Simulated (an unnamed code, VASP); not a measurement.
# GaAsCl2 in VASP and in the unnamed code

```
Ga As Cl
1.0
     4.11630    0.00000    0.00000
    -2.05815    3.56482    0.00000
     0.00000    0.00000   34.30667
Ga As Cl
1 1 2
Cartesian
  0.0000 2.3765 16.3833
  2.0582 1.1883 15.6477
  0.0000 2.3765 18.5397
  2.0582 1.1883 13.4594
```

The cell was built by a generator and needn't be a form met in nature.

Alike in both runs: functional PBE; dispersion D3(BJ); k mesh 9 × 9 × 1; occupations gaussian, width 0.02 eV; no spin polarisation.

The unnamed code relaxed the structure, and its values are those at the end. VASP's run is a single point on that final structure, the one shown.

|  | VASP | unnamed code |
| --- | --- | --- |
| version | VASP 6.6.1 | unnamed code |
| potentials or method | VASP PAW PBE potentials, release 64 (Ga_d, As, Cl) | scalar-relativistic, plane waves, PAW |
| plane-wave cutoff (eV) | 520 | 420 |
| valence electrons in the cell | 32 | 42 |

|  | VASP | unnamed code | unnamed code less VASP |
| --- | --- | --- | --- |
| gap on the k mesh at the Fermi level (eV) | 0.95 | 0.94 | -0.005 |
| least direct gap on the mesh (eV) | 0.95 | 0.94 | -0.005 |
| rms of the force components (eV/Å) | 0.013 | 0.001 | -0.0127 |

The two sets of potentials don't hold the same shells in valence.
